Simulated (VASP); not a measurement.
# C₃NH₃S: constrained RPA: how the levels kept from screening move one pair's Coulomb integrals

C₃NH₃S, molecule in box, 8 atoms in the cell. PBE, constrained RPA for the effective Coulomb interaction; PAW potentials C_GW, S_GW, N_GW, H_GW (PBE set).

Room added around the molecule (Å): 8; Target states: HOMO and LUMO; Empty bands asked for: 390; Cutoff of the response function (eV): 80.

## Input

INCAR.step1:
```
ALGO     = Normal         # electronic algorithm
EDIFF    = 1E-7           # SCF threshold, eV
ENCUT    = 420            # plane-wave cutoff, eV
GGA      = PE             # functional
ISMEAR   = -1             # smearing method
LASPH    = True           # aspherical terms in the spheres
LCHARG   = False          # write CHGCAR
LWAVE    = True           # write WAVECAR
NELM     = 150            # most SCF steps
PREC     = Accurate       # precision mode
SIGMA    = 0.02           # smearing width, eV
```

INCAR.step2, as INCAR.step1 but for:
```
- NELM = 150
+ LOPTICS = True
+ NBANDS = 403
+ NELM = 40
+ NELMIN = 12
```

INCAR.step3:
```
ALGO     = CRPA           # electronic algorithm
ENCUT    = 420            # plane-wave cutoff, eV
ENCUTGW  = 80             # cutoff of the response function
GGA      = PE             # functional
ISMEAR   = -1             # smearing method
LASPH    = True           # aspherical terms in the spheres
LCHARG   = False          # write CHGCAR
LOCALIZED_BASIS= BLOCH        
LWAVE    = False          # write WAVECAR
NBANDS   = 404            # bands
NTARGET_STATES= 13 14        
PREC     = Accurate       # precision mode
PRECFOCK = Fast         
SIGMA    = 0.02           # smearing width, eV
```

INCAR.step4, as INCAR.step3 but for:
```
+ NCRPA_BANDS = 13 14
```

INCAR.step5 to INCAR.step6 change the same tag again: NCRPA_BANDS = 12 13 14 15, 11 12 13 14 15 16.

KPOINTS:
```
k-points
0
Gamma
  1 1 1
```

POSCAR:
```
H3C3SN
1.0
   11.0800000000      0.0000000000      0.0000000000
    0.0000000000     11.5600000000      0.0000000000
    0.0000000000      0.0000000000     10.1200000000
C S N H
3 1 1 3
Direct
    0.4418140800      0.5781747500      0.5533498000
    0.5602617300      0.5509948200      0.5357707500
    0.4166787100      0.4171020800      0.4439920900
    0.5712184100      0.4244896200      0.4500988100
    0.3608754500      0.5020069300      0.5011462400
    0.4093411600      0.6541782000      0.6046245100
    0.6391245500      0.5978027800      0.5680731200
    0.3716065000      0.3458218000      0.3953754900
```

Commands (each step's output is kept before the next begins):
```
cat potpaw_PBE.64/C_GW/POTCAR potpaw_PBE.64/S_GW/POTCAR potpaw_PBE.64/N_GW/POTCAR potpaw_PBE.64/H_GW/POTCAR > POTCAR
cp INCAR.step1 INCAR
mpirun -np 4 vasp_std > vasp.out
cp INCAR.step2 INCAR
mpirun -np 4 vasp_std > vasp.out
cp INCAR.step3 INCAR
mpirun -np 4 vasp_std > vasp.out
rm WFULL*.tmp
cp INCAR.step4 INCAR
mpirun -np 4 vasp_std > vasp.out
rm WFULL*.tmp
cp INCAR.step5 INCAR
mpirun -np 4 vasp_std > vasp.out
rm WFULL*.tmp
cp INCAR.step6 INCAR
mpirun -np 4 vasp_std > vasp.out
```

## Result

- Smallest screened Coulomb mean in the table (eV): 6.74
- Largest (eV): 6.78

The same integrals with different levels kept from screening:

| Transitions left out of the screening | Number of target states | Screened Coulomb mean (eV) | Screened exchange between states (eV) | Bare exchange between states (eV) |
|---|---|---|---|---|
| nothing | 2 | 6.74 | 0.53 | 1.75 |
| HOMO and LUMO (bands 13 to 14) | 2 | 6.75 | 0.84 | 1.75 |
| HOMO-1 to LUMO+1 (bands 12 to 15) | 2 | 6.76 | 0.85 | 1.75 |
| HOMO-2 to LUMO+2 (bands 11 to 16) | 2 | 6.78 | 0.85 | 1.75 |

Target levels:

| Band | Energy (eV) | Occupation |
|---|---|---|
| 13 | -5.94 | 1.00 |
| 14 | -1.37 | 0.00 |

VASP 6.6.1 took 272 s on 4 cores (Intel Xeon Platinum 8488C (Sapphire Rapids)), a shared host.
